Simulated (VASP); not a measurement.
VASP runs on Mn3As (space group Fm-3m) share one base input (PBE GGA, plane waves, VASP's PBE PAW potentials (set 64)) and change the settings named in each case.

KPOINTS:
```
Automatic mesh
0
Gamma
5 5 5
0 0 0
```

**INCAR**
```
ALGO = Normal
EDIFF = 1E-6
ENCUT = 300
GGA = PE
ISIF = 2
ISMEAR = 0
ISPIN = 2
LASPH = T
LCHARG = F
LMAXMIX = 4
LORBIT = 11
LREAL = F
LWAVE = F
MAGMOM = 0.0 3*4.0
NELM = 100
PREC = Accurate
SIGMA = 0.2
SYSTEM = Mn3As
```

### POSCAR
```
Mn3As
4.2929560
  0.0000000000   0.7071067116   0.7071067116
  0.7071067116   0.0000000000   0.7071067116
  0.7071067116   0.7071067116   0.0000000000
As Mn
1 3
Cartesian
  0.0000000000   0.0000000000   0.0000000000
  0.7071067116   0.7071067116   0.7071067116
  0.3535533558   0.3535533558   0.3535533558
  1.0606600673   1.0606600673   1.0606600673
```

POTCAR, in this order: As Mn_pv (PBE.64 set). Program: vasp_std.

```tsv
change	E(σ→0) (eV/atom)	pressure (GPa)	−TS (eV)
base run	-7.7108	-11.23	-0.0965
GGA = PS	-8.2730	[?]	[?]
GGA_COMPAT = .FALSE., ISPIN removed, LNONCOLLINEAR = .TRUE., LSORBIT = .TRUE., MAGMOM = 0.0 0.0 0.0 0.0 0.0 4.0 0.0 0.0 4.0 0.0 0.0 4.0, program vasp_ncl	-7.7245	[?]	[?]
KPOINTS 2×2×2 Γ-centred mesh	-7.7042	-11.55	-0.0895
```

**Question.** Some entries are withheld; supply them.

**Answer.** 
- GGA = PS, pressure (GPa): -17.67
- GGA = PS, −TS (eV): -0.0973
- GGA_COMPAT = .FALSE., ISPIN removed, LNONCOLLINEAR = .TRUE., LSORBIT = .TRUE., MAGMOM = 0.0 0.0 0.0 0.0 0.0 4.0 0.0 0.0 4.0 0.0 0.0 4.0, program vasp_ncl, pressure (GPa): -11.28
- GGA_COMPAT = .FALSE., ISPIN removed, LNONCOLLINEAR = .TRUE., LSORBIT = .TRUE., MAGMOM = 0.0 0.0 0.0 0.0 0.0 4.0 0.0 0.0 4.0 0.0 0.0 4.0, program vasp_ncl, −TS (eV): -0.0966

Energies of different potentials or functionals have different zeros.  At 300 eV the pressure can carry a Pulay error.

Left out are runs that ran out of time, are held back, or changed the cell or the kind of run, fixed moments of cells without a moment, rows past the twelfth, gaps on odd meshes, pressures of charged cells and columns that move by less than the noise.

The structure was generated: Mn3As was put into an ordered model structure, which need not be its known phase. The cell was not relaxed at this level.
